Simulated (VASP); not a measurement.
Computed with PBE GGA with D3 dispersion (Becke-Johnson damping), VASP's PBE PAW potentials (set 64) (plane waves; VASP).

VASP ran on this input.

**KPOINTS**
```
Automatic mesh
0
Gamma
11 11 1
0 0 0
```

### INCAR
```
SYSTEM = C on Cu
PREC = Normal; ENCUT = 450; LREAL = Auto
LASPH = .TRUE.; SYMPREC = 1E-4
EDIFF = 1E-5; NELM = 100; NELMIN = 4
ALGO = Normal; LMAXMIX = 4
ISMEAR = 1; SIGMA = 0.1
GGA = PE; IVDW = 12
IBRION = 2; NSW = 70; ISIF = 2
EDIFFG = -0.03
LWAVE = .TRUE.; LCHARG = .FALSE.
DIPOL = 0.5 0.5 0.5
LDIPOL = .TRUE.; IDIPOL = 3
```

### POSCAR
```
C on Cu
1.0
  2.4600000000   0.0000000000   0.0000000000
 -1.2300000000   2.1304220000   0.0000000000
  0.0000000000   0.0000000000  24.1527030000
Cu C
4 2
Direct
  0.0000000000   0.0000000000   0.3105240000
  0.3333330000   0.6666670000   0.3968180000
  0.6666670000   0.3333330000   0.4831120000
  0.0000000000   0.0000000000   0.5694060000
  0.0000000000   0.0000000000   0.6894760000
  0.6666670000   0.3333330000   0.6894760000
```

POTCAR, in this order: Cu C (PBE.64 set). Program: vasp_std.

Output of the run:

File OUTCAR:
```
 ion  position               nearest neighbor table
   1  0.000  0.000  0.311-   2 2.52   2 2.52   2 2.52
   2  0.333  0.667  0.397-   3 2.52   1 2.52   3 2.52   1 2.52   1 2.52   3 2.52
   3  0.667  0.333  0.483-   2 2.52   4 2.52   2 2.52   4 2.52   4 2.52   2 2.52
   4  0.000  0.000  0.569-   3 2.52   3 2.52   3 2.52
   5  0.000  0.000  0.689-   6 1.42   6 1.42   6 1.42
   6  0.667  0.333  0.689-   5 1.42   5 1.42   5 1.42
  LATTYP: Found a hexagonal cell.
 ALAT       =     2.4600000000
 C/A-ratio  =     9.8181719512
 Subroutine PRICEL returns:
 Original cell was already a primitive cell.
 Subroutine GETGRP returns: Found  6 space group operations
The static configuration has the point symmetry C_3v.
The dynamic configuration has the point symmetry C_3v.
 Subroutine INISYM returns: Found  6 space group operations
 Subroutine IBZKPT returns following result:
 Found     16 irreducible k-points:

 Following reciprocal coordinates:
            Coordinates               Weight
  0.000000  0.000000  0.000000      1.000000
  0.090909 -0.000000  0.000000      6.000000
  0.181818  0.000000  0.000000      6.000000
  0.272727 -0.000000  0.000000      6.000000
  0.363636  0.000000  0.000000      6.000000
  0.454545 -0.000000  0.000000      6.000000
  0.090909  0.090909  0.000000      6.000000
  0.181818  0.090909  0.000000     12.000000
  0.272727  0.090909  0.000000     12.000000
  0.363636  0.090909  0.000000     12.000000
  0.454545  0.090909  0.000000      6.000000
  0.181818  0.181818  0.000000      6.000000
  0.272727  0.181818  0.000000     12.000000
  0.363636  0.181818  0.000000     12.000000
  0.272727  0.272727  0.000000      6.000000
  0.363636  0.272727  0.000000      6.000000
   k-points           NKPTS =     16   k-points in BZ     NKDIM =     16   number of bands    NBANDS=     31
   number of dos      NEDOS =    301   number of ions     NIONS =      6
   total plane-waves  NPLWV =  24696
...
```

**OSZICAR**
```
...
DAV:   5    -0.322630445211E+02    0.23780E-02   -0.49312E-02  1760   0.662E+00    0.145E-01
DAV:   6    -0.322625343070E+02    0.51021E-03   -0.77744E-03  1790   0.235E+00    0.462E-02
DAV:   7    -0.322625413445E+02   -0.70375E-05   -0.89671E-04  1500   0.782E-01    0.294E-02
DAV:   8    -0.322625201868E+02    0.21158E-04   -0.19939E-04  1353   0.474E-01    0.190E-02
DAV:   9    -0.322624952670E+02    0.24920E-04   -0.11054E-04  1255   0.251E-01    0.105E-02
DAV:  10    -0.322624845225E+02    0.10744E-04   -0.59140E-05  1147   0.133E-01    0.748E-03
DAV:  11    -0.322624764212E+02    0.81013E-05   -0.18370E-05   857   0.104E-01
   9 F= -.34538411E+02 E0= -.34538704E+02  d E =-.107268E-01
       N       E                     dE             d eps       ncg     rms          rms(c)
DAV:   1    -0.322666028130E+02   -0.41183E-02   -0.32517E+00   992   0.108E+01    0.243E-01
DAV:   2    -0.322706879981E+02   -0.40852E-02   -0.54607E-02  1388   0.241E+00    0.184E-01
DAV:   3    -0.322706227813E+02    0.65217E-04   -0.46938E-03  1337   0.247E+00    0.130E-01
DAV:   4    -0.322709841081E+02   -0.36133E-03   -0.11312E-02  1391   0.395E+00    0.112E-01
DAV:   5    -0.322705423997E+02    0.44171E-03   -0.11800E-02  1868   0.392E+00    0.601E-02
DAV:   6    -0.322703880563E+02    0.15434E-03   -0.14002E-03  1815   0.137E+00    0.208E-02
DAV:   7    -0.322703880084E+02    0.47927E-07   -0.13701E-04  1640   0.289E-01    0.838E-03
DAV:   8    -0.322703892503E+02   -0.12419E-05   -0.14617E-05   779   0.831E-02
  10 F= -.34542913E+02 E0= -.34543076E+02  d E =-.450189E-02
       N       E                     dE             d eps       ncg     rms          rms(c)
DAV:   1    -0.322707757931E+02   -0.38778E-03   -0.42132E-02   992   0.124E+00    0.276E-02
DAV:   2    -0.322708266709E+02   -0.50878E-04   -0.69502E-04  1387   0.271E-01    0.202E-02
DAV:   3    -0.322708271195E+02   -0.44866E-06   -0.44316E-05  1093   0.199E-01    0.131E-02
DAV:   4    -0.322708281335E+02   -0.10140E-05   -0.20155E-05   823   0.233E-01
  11 F= -.34542964E+02 E0= -.34543098E+02  d E =-.455370E-02
       N       E                     dE             d eps       ncg     rms          rms(c)
DAV:   1    -0.322737083078E+02   -0.28812E-02   -0.13339E+00   992   0.713E+00    0.121E-01
DAV:   2    -0.322756979550E+02   -0.19896E-02   -0.24196E-02  1421   0.185E+00    0.109E-01
DAV:   3    -0.322757503631E+02   -0.52408E-04   -0.33973E-03  1356   0.214E+00    0.912E-02
DAV:   4    -0.322756749849E+02    0.75378E-04   -0.34047E-03  1560   0.205E+00    0.621E-02
DAV:   5    -0.322756122377E+02    0.62747E-04   -0.18318E-03  1869   0.141E+00    0.321E-02
DAV:   6    -0.322755854638E+02    0.26774E-04   -0.31514E-04  1624   0.641E-01    0.110E-02
DAV:   7    -0.322755850341E+02    0.42975E-06   -0.27394E-05   914   0.168E-01
  12 F= -.34544974E+02 E0= -.34545060E+02  d E =-.200927E-02
       N       E                     dE             d eps       ncg     rms          rms(c)
DAV:   1    -0.322776183926E+02   -0.20329E-02   -0.11774E+00   992   0.670E+00    0.114E-01
DAV:   2    -0.322793905811E+02   -0.17722E-02   -0.21332E-02  1386   0.162E+00    0.100E-01
DAV:   3    -0.322793882050E+02    0.23761E-05   -0.17770E-03  1341   0.150E+00    0.779E-02
DAV:   4    -0.322794420187E+02   -0.53814E-04   -0.31079E-03  1486   0.201E+00    0.650E-02
DAV:   5    -0.322793342711E+02    0.10775E-03   -0.27537E-03  1836   0.182E+00    0.351E-02
DAV:   6    -0.322792946431E+02    0.39628E-04   -0.38561E-04  1631   0.717E-01    0.111E-02
DAV:   7    -0.322792941038E+02    0.53928E-06   -0.32666E-05   961   0.158E-01
  13 F= -.34546111E+02 E0= -.34546171E+02  d E =-.314678E-02
       N       E                     dE             d eps       ncg     rms          rms(c)
DAV:   1    -0.322778837070E+02    0.14109E-02   -0.47116E+00   992   0.134E+01    0.231E-01
DAV:   2    -0.322851965755E+02   -0.73129E-02   -0.87367E-02  1393   0.319E+00    0.206E-01
DAV:   3    -0.322850216888E+02    0.17489E-03   -0.52653E-03  1370   0.243E+00    0.150E-01
DAV:   4    -0.322854481398E+02   -0.42645E-03   -0.11166E-02  1407   0.387E+00    0.141E-01
DAV:   5    -0.322849341494E+02    0.51399E-03   -0.14276E-02  1863   0.418E+00    0.819E-02
DAV:   6    -0.322846950874E+02    0.23906E-03   -0.23043E-03  1814   0.174E+00    0.284E-02
DAV:   7    -0.322846946309E+02    0.45653E-06   -0.21570E-04  1756   0.385E-01    0.923E-03
DAV:   8    -0.322846950144E+02   -0.38353E-06   -0.24169E-05   797   0.127E-01
  14 F= -.34546394E+02 E0= -.34546420E+02  d E =-.342935E-02
       N       E                     dE             d eps       ncg     rms          rms(c)
DAV:   1    -0.322815322910E+02    0.31623E-02   -0.85179E-01   992   0.568E+00    0.963E-02
DAV:   2    -0.322827941316E+02   -0.12618E-02   -0.15321E-02  1379   0.126E+00    0.817E-02
DAV:   3    -0.322827531596E+02    0.40972E-04   -0.51677E-04  1357   0.564E-01    0.565E-02
DAV:   4    -0.322828152057E+02   -0.62046E-04   -0.10187E-03  1252   0.128E+00    0.540E-02
DAV:   5    -0.322827957630E+02    0.19443E-04   -0.24030E-03  1333   0.174E+00    0.366E-02
DAV:   6    -0.322827221789E+02    0.73584E-04   -0.58110E-04  1087   0.900E-01    0.514E-03
DAV:   7    -0.322827270248E+02   -0.48459E-05   -0.56871E-05  1131   0.925E-02
  15 F= -.34546600E+02 E0= -.34546640E+02  d E =-.363546E-02
       N       E                     dE             d eps       ncg     rms          rms(c)
DAV:   1    -0.322848786022E+02   -0.21564E-02   -0.50316E-01   992   0.433E+00    0.738E-02
DAV:   2    -0.322856001314E+02   -0.72153E-03   -0.86157E-03  1424   0.106E+00    0.612E-02
DAV:   3    -0.322856447739E+02   -0.44642E-04   -0.17083E-03  1460   0.139E+00    0.585E-02
DAV:   4    -0.322855682994E+02    0.76474E-04   -0.12976E-03  1355   0.135E+00    0.342E-02
DAV:   5    -0.322855556961E+02    0.12603E-04   -0.18560E-04  1489   0.334E-01    0.830E-03
DAV:   6    -0.322855573953E+02   -0.16993E-05   -0.28888E-05   934   0.113E-01
  16 F= -.34547407E+02 E0= -.34547448E+02  d E =-.807478E-03
       N       E                     dE             d eps       ncg     rms          rms(c)
DAV:   1    -0.322860404805E+02   -0.48478E-03   -0.29094E-02   992   0.104E+00    0.183E-02
DAV:   2    -0.322860820558E+02   -0.41575E-04   -0.48246E-04  1404   0.224E-01    0.137E-02
DAV:   3    -0.322860825240E+02   -0.46822E-06   -0.37050E-05   853   0.190E-01    0.108E-02
DAV:   4    -0.322860836572E+02   -0.11332E-05   -0.90703E-05   797   0.353E-01
  17 F= -.34547448E+02 E0= -.34547487E+02  d E =-.847929E-03
       N       E                     dE             d eps       ncg     rms          rms(c)
DAV:   1    -0.322878788683E+02   -0.17963E-02   -0.45951E-01   992   0.411E+00    0.642E-02
DAV:   2    -0.322885984646E+02   -0.71960E-03   -0.82235E-03  1420   0.971E-01    0.553E-02
DAV:   3    -0.322886050003E+02   -0.65357E-05   -0.96189E-04  1596   0.954E-01    0.494E-02
DAV:   4    -0.322885728763E+02    0.32124E-04   -0.87620E-04  1293   0.110E+00    0.356E-02
DAV:   5    -0.322885476879E+02    0.25188E-04   -0.14712E-04  1208   0.366E-01    0.106E-02
DAV:   6    -0.322885498694E+02   -0.21815E-05   -0.45224E-05  1060   0.188E-01
  18 F= -.34548082E+02 E0= -.34548120E+02  d E =-.633762E-03
       N       E                     dE             d eps       ncg     rms          rms(c)
DAV:   1    -0.322892286707E+02   -0.68098E-03   -0.64226E-02   992   0.154E+00    0.241E-02
DAV:   2    -0.322893306776E+02   -0.10201E-03   -0.11518E-03  1421   0.374E-01    0.203E-02
DAV:   3    -0.322893311393E+02   -0.46167E-06   -0.97965E-05   997   0.321E-01    0.177E-02
DAV:   4    -0.322893289447E+02    0.21946E-05   -0.12275E-04   790   0.412E-01    0.136E-02
DAV:   5    -0.322893253788E+02    0.35659E-05   -0.43289E-05   797   0.258E-01
  19 F= -.34548172E+02 E0= -.34548213E+02  d E =-.724166E-03
```

OUTCAR:
```
------------------------ aborting loop because EDIFF is reached ----------------------------------------
 Edisp (eV)   -2.25885
  FORCE on cell =-STRESS in cart. coord.  units (eV):
  Direction    XX          YY          ZZ          XY          YZ          ZX
  --------------------------------------------------------------------------------------
  Total       2.16040     2.16040     0.09679    -0.00000    -0.00000     0.00000
  in kB      27.34506    27.34505     1.22509    -0.00000    -0.00000     0.00000
  external pressure =       18.64 kB  Pullay stress =        0.00 kB
  volume of cell :      126.58
      direct lattice vectors                 reciprocal lattice vectors
     2.460000000  0.000000000  0.000000000     0.406504065  0.234695286  0.000000000
    -1.230000000  2.130422000  0.000000000     0.000000000  0.469390571  0.000000000
     0.000000000  0.000000000 24.152703000     0.000000000  0.000000000  0.041403233
 POSITION                                       TOTAL-FORCE (eV/Angst)
 -----------------------------------------------------------------------------------
      0.00000      0.00000      7.40746         0.000000     -0.000000     -0.004367
     -0.00000      1.42028      9.50663         0.000000     -0.000000     -0.007574
      1.23000      0.71014     11.59090        -0.000000     -0.000000     -0.029771
      0.00000      0.00000     13.67590         0.000000     -0.000000      0.010313
     -1.23000      2.13042     16.81433        -0.000000     -0.000000      0.013544
      1.23000      0.71014     16.81557        -0.000000      0.000000      0.017855
 -----------------------------------------------------------------------------------
    total drift:                               -0.000232      0.000133      0.006901
  FREE ENERGIE OF THE ION-ELECTRON SYSTEM (eV)
  ---------------------------------------------------
  free  energy   TOTEN  =       -34.5481720325 eV

  energy  without entropy=      -34.5482951771  energy(sigma->0) =      -34.54821308

 reached required accuracy - stopping structural energy minimisation
```
(Selected blocks of OUTCAR.)

**CONTCAR**
```
C on Cu
   1.00000000000000
     2.4600000000000000    0.0000000000000000    0.0000000000000000
    -1.2300000000000000    2.1304219999999998    0.0000000000000000
     0.0000000000000000    0.0000000000000000   24.1527029999999989
  Cu              C
     4     2
Direct
     0.0000000000000000    0.0000000000000000    0.3066927616402346
     0.3333330000000032    0.6666669999999968    0.3936051396536469
     0.6666669999999968    0.3333330000000032    0.4799008068561328
     0.0000000000000000    0.0000000000000000    0.5662264449590279
     0.0000000000000000    1.0000000000000000    0.6961677930138319
     0.6666669999999968    0.3333330000000032    0.6962190538771273
```

With ISIF = 2 the cell was held fixed and only the atoms moved, so the stress was not relaxed.

The cell is a stack of two materials, four copper layers under one graphene sheet, on graphene's in-plane lattice (2.46 Å). The copper is compressed in the plane to fit it, which is the main source of the large in-plane stress.
